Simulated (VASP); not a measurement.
# Cd2TeS (P-4m2) in VASP: single point with HSE06

Aim: the single point of Cd2TeS with HSE06.

Everything below comes from runs of VASP 6.6.1. Logs are shortened: lines on timing, memory, paths and dates and some standing lists are left out, and cuts for length are marked.

## (1) The structure

The structure is tetragonal, space group P-4m2 (No. 115). Conventional cell: a = 4.408 Å, b = 4.408 Å, c = 6.182 Å, α = 90.00°, β = 90.00°, γ = 90.00°. S (site symmetry -4m2) is surrounded by 4 Cd at 2.59 Å. Around Cd (site symmetry 2mm) lie 2 S at 2.59 Å and 2 Te at 2.80 Å. Around Te (site symmetry -4m2) lie 4 Cd at 2.80 Å.

The cell was built by a generator and needn't be a form met in nature.

## (2) Single point, HSE06

POSCAR reads:

```
Cd2TeS
1.0
    4.4080207399      0.0000000000      0.0000000000
    0.0000000000      4.4080207399      0.0000000000
    0.0000000000      0.0000000000      6.1822293682
S Cd Te
1 2 1
Direct
    0.0000000000      0.0000000000      0.0000000000
    0.0000000000      0.5000000000      0.7800194855
    0.5000000000      0.0000000000      0.2199805145
    0.5000000000      0.5000000000      0.5000000000
```

INCAR.step1 reads:

```
SYSTEM = Cd2TeS
  PREC = Accurate
  ENCUT = 520
  EDIFF = 1E-5
  ISMEAR = 0
  SIGMA = 0.01
  LREAL = .False.
  LASPH = .True.
  NELM = 100
  ALGO = Normal
  ISIF = 2
  LWAVE = .True.
  LCHARG = .False.
  NBANDS = 26
  GGA = PE
```

INCAR.step2 reads:

```
SYSTEM = Cd2TeS
  PREC = Accurate
  ENCUT = 520
  EDIFF = 1E-7
  ISMEAR = 0
  SIGMA = 0.01
  LREAL = .False.
  LASPH = .True.
  NELM = 100
  ALGO = Normal
  ISIF = 2
  LWAVE = .False.
  LCHARG = .False.
  GGA = PE
  LHFCALC = .True.
  HFSCREEN = 0.2079
  PRECFOCK = Normal
  NBANDS = 26
  ISTART = 1
```

KPOINTS reads:

```
regular mesh
0
Gamma
  4 4 2
  0 0 0
```

Potentials or basis: VASP PAW PBE potentials, release 64 (S, Cd, Te).

Launch:

```
cat potpaw_PBE.64/S/POTCAR potpaw_PBE.64/Cd/POTCAR potpaw_PBE.64/Te/POTCAR > POTCAR
cp INCAR.step1 INCAR
mpirun -np 1 vasp_std > vasp.out
cp INCAR.step2 INCAR
mpirun -np 1 vasp_std > vasp.out
```

OUTCAR:

```text
SYSTEM = Cd2TeS
   PREC = Accurate
   ENCUT = 520
   EDIFF = 1E-7
   ISMEAR = 0
   LREAL = .False.
   LASPH = .True.
   NELM = 100
   ISIF = 2
   GGA = PE
   LHFCALC = .True.
   HFSCREEN = 0.2079
   PRECFOCK = Normal
   ISTART = 1

 ion  position               nearest neighbor table
   1  0.000  0.000  0.000-   2 2.59   3 2.59   2 2.59   3 2.59
   2  0.000  0.500  0.780-   1 2.59   1 2.59   4 2.80   4 2.80
   3  0.500  0.000  0.220-   1 2.59   1 2.59   4 2.80   4 2.80
   4  0.500  0.500  0.500-   2 2.80   3 2.80   3 2.80   2 2.80

  LATTYP: Found a simple tetragonal cell.
 ALAT       =     4.4080207399
 C/A-ratio  =     1.4024955264

  Lattice vectors:

 A1 = (   4.4080207399,   0.0000000000,   0.0000000000)
 A2 = (   0.0000000000,   4.4080207399,   0.0000000000)
 A3 = (   0.0000000000,   0.0000000000,   6.1822293682)

Analysis of symmetry for initial positions (statically):
=====================================================================
 Subroutine PRICEL returns:
 Original cell was already a primitive cell.

 Routine SETGRP: Setting up the symmetry group for a
 simple tetragonal supercell.

 Subroutine GETGRP returns: Found  8 space group operations
 (whereof  8 operations were pure point group operations)
 out of a pool of 16 trial point group operations.

The static configuration has the point symmetry D_2d.

Analysis of symmetry for dynamics (positions and initial velocities):
=====================================================================
 Subroutine PRICEL returns:
 Original cell was already a primitive cell.

 Routine SETGRP: Setting up the symmetry group for a
 simple tetragonal supercell.

 Subroutine GETGRP returns: Found  8 space group operations
 (whereof  8 operations were pure point group operations)
 out of a pool of 16 trial point group operations.

The dynamic configuration has the point symmetry D_2d.

 Subroutine INISYM returns: Found  8 space group operations
 (whereof  8 operations are pure point group operations),
 and found     1 'primitive' translations

----------------------------------------------------------------------------------------

                                     Primitive cell

  volume of cell :     120.1247

  direct lattice vectors                    reciprocal lattice vectors
     4.408020740  0.000000000  0.000000000     0.226859187  0.000000000  0.000000000
     0.000000000  4.408020740  0.000000000     0.000000000  0.226859187  0.000000000
     0.000000000  0.000000000  6.182229368     0.000000000  0.000000000  0.161753947

  length of vectors
     4.408020740  4.408020740  6.182229368     0.226859187  0.226859187  0.161753947

  position of ions in fractional coordinates (direct lattice)
     0.000000000  0.000000000  0.000000000
     0.000000000  0.500000000  0.780019485
     0.500000000  0.000000000  0.219980515
     0.500000000  0.500000000  0.500000000

  ion indices of the primitive-cell ions
   primitive index   ion index
                 1           1
                 2           2
                 3           3
                 4           4

----------------------------------------------------------------------------------------

 KPOINTS: regular mesh

Automatic generation of k-mesh.
 Grid dimensions read from file:
 generate k-points for:    4    4    2

 Generating k-lattice:

  Cartesian coordinates                     Fractional coordinates (reciprocal lattice)
     0.056714797  0.000000000  0.000000000     0.250000000  0.000000000  0.000000000
     0.000000000  0.056714797  0.000000000     0.000000000  0.250000000  0.000000000
     0.000000000  0.000000000  0.080876973     0.000000000  0.000000000  0.500000000

  Length of vectors
     0.056714797  0.056714797  0.080876973

  Shift w.r.t. Gamma in fractional coordinates (k-lattice)
     0.000000000  0.000000000  0.000000000

 Subroutine IBZKPT returns following result:
 ===========================================

 Found     12 irreducible k-points:

 Following reciprocal coordinates:
            Coordinates               Weight
  0.000000  0.000000  0.000000      1.000000
  0.250000  0.000000  0.000000      4.000000
  0.500000  0.000000  0.000000      2.000000
  0.250000  0.250000  0.000000      4.000000
  0.500000  0.250000  0.000000      4.000000
  0.500000  0.500000  0.000000      1.000000
  0.000000  0.000000  0.500000      1.000000
  0.250000  0.000000  0.500000      4.000000
  0.500000  0.000000  0.500000      2.000000
  0.250000  0.250000  0.500000      4.000000
  0.500000  0.250000  0.500000      4.000000
  0.500000  0.500000  0.500000      1.000000
   k-points           NKPTS =     12   k-points in BZ     NKDIM =     32   number of bands    NBANDS=     26
   number of dos      NEDOS =    301   number of ions     NIONS =      4
   total plane-waves  NPLWV =  62208
   dimension x,y,z NGX =    36 NGY =   36 NGZ =   48
   dimension x,y,z NGXF=    72 NGYF=   72 NGZF=   96
   ions per type =               1   2   1
   NGX,Y,Z   is equivalent  to a cutoff of  13.58, 13.58, 12.91 a.u.
   NGXF,Y,Z  is equivalent  to a cutoff of  27.15, 27.15, 25.82 a.u.
 SYSTEM =  Cd2TeS
   PREC   = accura    normal or accurate (medium, high low for compatibility)
   ISTART =      1    job   : 0-new  1-cont  2-samecut
   ICHARG =      0    charge: 1-file 2-atom 10-const
   ISPIN  =      1    spin polarized calculation?
   LNONCOLLINEAR =      F non collinear calculations
   LSORBIT =      F    spin-orbit coupling
   LASPH  =      T    aspherical Exc in radial PAW
   ENCUT  =  520.0 eV  38.22 Ry    6.18 a.u.   8.20  8.20 11.49*2*pi/ulx,y,z
   NELM   =    100;   NELMIN=  2; NELMDL=  0     # of ELM steps
   EDIFF  = 0.1E-06   stopping-criterion for ELM
   LREAL  =      F    real-space projection
   EDIFFG = 0.1E-05   stopping-criterion for IOM
   NSW    =      0    number of steps for IOM
   IBRION =     -1    ionic relax: 0-MD 1-quasi-New 2-CG
   NFREE  =      0    steps in history (QN), initial steepest desc. (CG)
   ISIF   =      2    stress and relaxation
   ISYM   =      3    0-nonsym 1-usesym 2-fastsym
   POTIM  = 0.5000    time-step for ionic-motion
   TEBEG  =    0.0;   TEEND  =   0.0 temperature during run
   PSTRESS=    0.0 pullay stress
   NELECT =      36.0000    total number of electrons
   NUPDOWN=      -1.0000    fix difference up-down
   EMIN   =  10.00;   EMAX   =-10.00  energy-range for DOS
   EFERMI =   0.00;   METHOD = LEGACY
   ISMEAR =     0;   SIGMA  =   0.01  broadening in eV -4-tet -1-fermi 0-gaus
   EFERMI_NEDOS =   21; number of points for ismear=-14 and -15
   IALGO  =     38    algorithm
   IMIX   =      1    mixing-type and parameters
     AMIX     =   0.40;   BMIX     =  1.00
     AMIX_MAG =   1.60;   BMIX_MAG =  1.00
  volume/ion in A,a.u.               =      30.03       202.66
  Fermi-wavevector in a.u.,A,eV,Ry     =   1.095548  2.070286 16.330068  1.200226
  Thomas-Fermi vector in A             =   2.231874
   LORBIT       =      0    0 simple, 1 ext, 2 COOP (PROOUT), +10 PAW based schemes
   GGA     = PE    functional components
   LHFCALC =     T    Hartree Fock is set to
   PRECFOCK=normal    Normal, Fast or Accurate (Low or Medium for compatibility)
   ENCUT4O =  -1.0   cutoff for four orbital integrals eV
   NKREDX  =     1    reduce k-point grid by
   NKREDY  =     1    reduce k-point grid by
   NKREDZ  =     1    reduce k-point grid by
   AEXX    =    0.2500 exact exchange contribution
   HFSCREEN=    0.2079 screening length (either q_TF or 0.3 A-1)
   HFSCREENC=   0.2079 screening length for correlation (either q_TF or 0.3 A-1)
   ENCUTFOCK=  -1.0 apply spherical cutoff to Coloumb kernel
   IVDW    =     0    specifies the selected vdW correction
   LEPSILON=     F    determine dielectric tensor
   LRPA    =     F    only Hartree local field effects (RPA)
 non-spin polarized calculation
 Gauss-broadening in eV      SIGMA  =   0.01
  energy-cutoff  :      520.00
  volume of cell :      120.12
 maximum number of plane-waves:      3259
 NGX is ok and might be reduce to    36
  NGX = 28; NGY = 28; NGZ = 36

 number of electron      35.9999999 magnetization

 Free energy of the ion-electron system (eV)
  ---------------------------------------------------
  ext. energy  EPLUGINS =         0.00000000
  ---------------------------------------------------
  free energy    TOTEN  =       -13.47188647 eV

  energy without entropy =      -13.47188647  energy(sigma->0) =      -13.47188647

 E-fermi :   1.4006     XC(G=0):  -7.2840

 val. band max:        1.3390075548   @ k =   0.0000   0.0000   0.0000
 cond. band min:       2.6622953208   @ k =   0.0000   0.0000   0.0000
 fundamental gap:      1.3232877660
 Fermi energy:         1.4005671299

 k-point     1 :       0.0000    0.0000    0.0000
  band No.  band energies     occupation
      1     -12.3116      2.00000
      2     -10.2933      2.00000
      3      -8.0655      2.00000
      4      -8.0655      2.00000
      5      -8.0489      2.00000
      6      -7.8826      2.00000
[... 18 lines left out ...]
     25      11.1557      0.00000
     26      11.2680      0.00000

 k-point     2 :       0.2500    0.0000    0.0000
  band No.  band energies     occupation
      1     -12.2373      2.00000
      2     -10.2245      2.00000
      3      -8.0386      2.00000
      4      -8.0064      2.00000
      5      -7.9202      2.00000
      6      -7.9108      2.00000
[... 18 lines left out ...]
     25      10.2143      0.00000
     26      10.3819      0.00000

 k-point     3 :       0.5000    0.0000    0.0000
  band No.  band energies     occupation
      1     -12.1627      2.00000
      2     -10.1536      2.00000
      3      -7.9909      2.00000
      4      -7.9771      2.00000
      5      -7.9400      2.00000
      6      -7.9214      2.00000
[... 224 lines left out ...]
 k-point    11 :       0.5000    0.2500    0.5000
  band No.  band energies     occupation
      1     -12.1055      2.00000
      2     -10.0917      2.00000
      3      -7.9836      2.00000
      4      -7.9662      2.00000
      5      -7.9376      2.00000
      6      -7.8798      2.00000
[... 18 lines left out ...]
     25       9.7345      0.00000
     26      10.1244      0.00000

 k-point    12 :       0.5000    0.5000    0.5000
  band No.  band energies     occupation
      1     -12.0507      2.00000
      2     -10.0314      2.00000
      3      -7.9723      2.00000
      4      -7.9088      2.00000
      5      -7.9088      2.00000
      6      -7.8209      2.00000
[... 18 lines left out ...]
     25       9.5438      0.00000
     26       9.5438      0.00000

------------------------ aborting loop because EDIFF is reached ----------------------------------------

  FORCE on cell =-STRESS in cart. coord.  units (eV):
  Direction    XX          YY          ZZ          XY          YZ          ZX
  --------------------------------------------------------------------------------------
  -------------------------------------------------------------------------------------
  Total        0.2561920      0.2561920      0.1414532      0.0000000     -0.0000000      0.0000000
  in kB        3.4169911      3.4169911      1.8866483      0.0000000     -0.0000000      0.0000000
  external PRESSURE =       2.9068769 kB  Pullay stress =       0.0000000 kB

 VOLUME and BASIS-vectors are now :
 -----------------------------------------------------------------------------
  energy-cutoff  :      520.00
  volume of cell :      120.12
      direct lattice vectors                 reciprocal lattice vectors
     4.408020740  0.000000000  0.000000000     0.226859187  0.000000000  0.000000000
     0.000000000  4.408020740  0.000000000     0.000000000  0.226859187  0.000000000
     0.000000000  0.000000000  6.182229368     0.000000000  0.000000000  0.161753947

 POSITION                                       TOTAL-FORCE (eV/Angst)
 -----------------------------------------------------------------------------------
      0.00000      0.00000      0.00000         0.000000      0.000000     -0.000000
      0.00000      2.20401      4.82226         0.000000     -0.000000     -0.056898
      2.20401      0.00000      1.35997        -0.000000     -0.000000      0.056898
      2.20401      2.20401      3.09111         0.000000     -0.000000     -0.000000
 -----------------------------------------------------------------------------------
    total drift:                                0.000000     -0.000000      0.000000

  FREE ENERGIE OF THE ION-ELECTRON SYSTEM (eV)
  ---------------------------------------------------
  free  energy   TOTEN  =       -13.4718864716 eV

  energy  without entropy=      -13.4718864716  energy(sigma->0) =      -13.47188647
```

Run time: 49 min. Hardware: 1 thread of Intel Xeon Platinum 8488C (Sapphire Rapids), shared host; peak memory 0.4 GiB.

Results:

- Free energy: -13.4719 eV
- Pressure: 0.3 GPa
- Largest force: 0.057 eV/Å
- Band gap on the k mesh: 1.32 eV, direct

Forces on the atoms (eV/Å):
```
S    0.000  0.000  0.000
Cd   0.000  0.000 -0.057
Cd   0.000  0.000  0.057
Te   0.000  0.000  0.000
```

Levels at points of the mesh, in eV from the valence-band top:
```
           k point  band 14  band 15  band 16  band 17  band 18  band 19  band 20  band 21  band 22  band 23
(0.00, 0.00, 0.00)    -2.36    -2.36    -0.28     0.00     0.00     1.32     3.84     4.07     6.34     6.36
(0.50, 0.00, 0.00)    -3.80    -2.38    -2.21    -1.75    -0.28     3.98     4.68     5.60     6.03     7.30
(0.50, 0.50, 0.00)    -4.57    -2.52    -2.05    -2.05    -1.67     3.29     3.89     4.13     4.13     8.86
(0.00, 0.00, 0.50)    -2.62    -2.00    -2.00    -0.58    -0.58     3.79     3.96     4.71     4.81     7.65
(0.50, 0.00, 0.50)    -4.54    -1.74    -1.11    -0.89    -0.23     2.52     3.55     6.54     6.77     6.86
(0.50, 0.50, 0.50)    -4.42    -2.72    -2.50    -2.50    -2.24     5.37     5.37     5.41     5.99     7.12
```

Caveat: the k mesh is coarse (spacing up to 0.51 Å⁻¹), so the values aren't converged, least of all with exact exchange; the PAW data sets were made with another functional, which shifts forces and pressure a little; spin-orbit coupling is left out, which moves the levels of the heavy elements.
